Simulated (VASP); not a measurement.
Output of a VASP run:

File OSZICAR:
```
       N       E                     dE             d eps       ncg     rms          rms(c)
DAV:   1     0.736196594255E+02    0.73620E+02   -0.68249E+03  3906   0.779E+02
DAV:   2    -0.112243128621E+02   -0.84844E+02   -0.82883E+02  4824   0.172E+02
DAV:   3    -0.138340271786E+02   -0.26097E+01   -0.25944E+01  4439   0.332E+01
DAV:   4    -0.138688527682E+02   -0.34826E-01   -0.34822E-01  5220   0.407E+00
DAV:   5    -0.138692195266E+02   -0.36676E-03   -0.36676E-03  4600   0.313E-01    0.136E+01
DAV:   6    -0.136113428058E+02    0.25788E+00   -0.23876E+00  3774   0.144E+01    0.938E+00
DAV:   7    -0.135124047459E+02    0.98938E-01   -0.61734E-01  3739   0.793E+00    0.390E+00
DAV:   8    -0.134864303064E+02    0.25974E-01   -0.68605E-02  4026   0.240E+00    0.921E-01
DAV:   9    -0.134847601256E+02    0.16702E-02   -0.10590E-02  4362   0.940E-01    0.359E-01
DAV:  10    -0.134849048217E+02   -0.14470E-03   -0.12781E-03  4215   0.281E-01    0.950E-02
DAV:  11    -0.134848843292E+02    0.20492E-04   -0.15294E-04  4607   0.116E-01    0.466E-02
DAV:  12    -0.134848843560E+02   -0.26834E-07   -0.12925E-05  4103   0.267E-02    0.333E-02
DAV:  13    -0.134848844062E+02   -0.50135E-07   -0.43559E-06  4145   0.153E-02
   1 F= -.13484884E+02 E0= -.13480077E+02  d E =-.961498E-02
```

File OUTCAR:
```
------------------------ aborting loop because EDIFF is reached ----------------------------------------
  FORCE on cell =-STRESS in cart. coord.  units (eV):
  Direction    XX          YY          ZZ          XY          YZ          ZX
  --------------------------------------------------------------------------------------
  Total        2.7377957      2.5614215      2.2095644      0.3345094      0.1312568      0.6155197
  in kB       59.7448449     55.8959646     48.2176528      7.2997462      2.8643184     13.4320206
  external PRESSURE =      54.6194874 kB  Pullay stress =       0.0000000 kB
  volume of cell :       73.42
      direct lattice vectors                 reciprocal lattice vectors
     2.015000000 -3.490082000  0.000000000     0.248138958 -0.143263110  0.000000000
     2.015000000  3.490082000  0.000000000     0.248138958  0.143263110  0.000000000
     0.000000000  0.000000000  5.220000000     0.000000000  0.000000000  0.191570881
  FREE ENERGIE OF THE ION-ELECTRON SYSTEM (eV)
  ---------------------------------------------------
  free  energy   TOTEN  =       -13.4848844062 eV

  energy  without entropy=      -13.4752694243  energy(sigma->0) =      -13.48007692
```
(Selected blocks of OUTCAR.)

### POSCAR
```
PtTe2
1
    2.0150000000    -3.4900820000     0.0000000000
    2.0150000000     3.4900820000     0.0000000000
    0.0000000000     0.0000000000     5.2200000000
Te Pt
2 1
Direct
  0.3183670000   0.6545100000   0.2552510000
  0.6715860000   0.3445570000   0.7443150000
  0.0100470000   0.0009330000   0.0004340000
```

Question: Write an INCAR and KPOINTS that could have produced this output.

Answer: Several could match; the one computed here: the input of the run itself, PBE GGA, plane waves, VASP's PBE PAW potentials (set 64).

File KPOINTS:
```
Automatic
0
Gamma
  7 7 5
0 0 0
```

INCAR:
```
# general
SYSTEM   =  PtTe2
PREC     =  Accurate
ENCUT    =  300
LREAL    =  .FALSE.
LASPH    =  .TRUE.   # aspherical one-centre terms

# electronic loop
EDIFF    =  1E-6   # SCF stop (eV)
NELM     =  100   # most electronic steps
ALGO     =  Normal
LMAXMIX  =  6   # l cut-off of mixed one-centre charges

# smearing
ISMEAR   =  0   # Gaussian
SIGMA    =  0.1   # width (eV)

# functional
GGA      =  PE   # PBE

# ions
ISIF     =  2   # forces and stress, cell fixed

# output
LWAVE    =  .FALSE.
LCHARG   =  .FALSE.
```

POTCAR, in this order: Te Pt (PBE.64 set). Program: vasp_std.

At this cut-off the stress carries a Pulay error, which pulls relaxed volumes low.

The structure is a typed PtTe2 crystal (P-3m1). The cell was not relaxed at this level, atoms are displaced from their ideal sites.
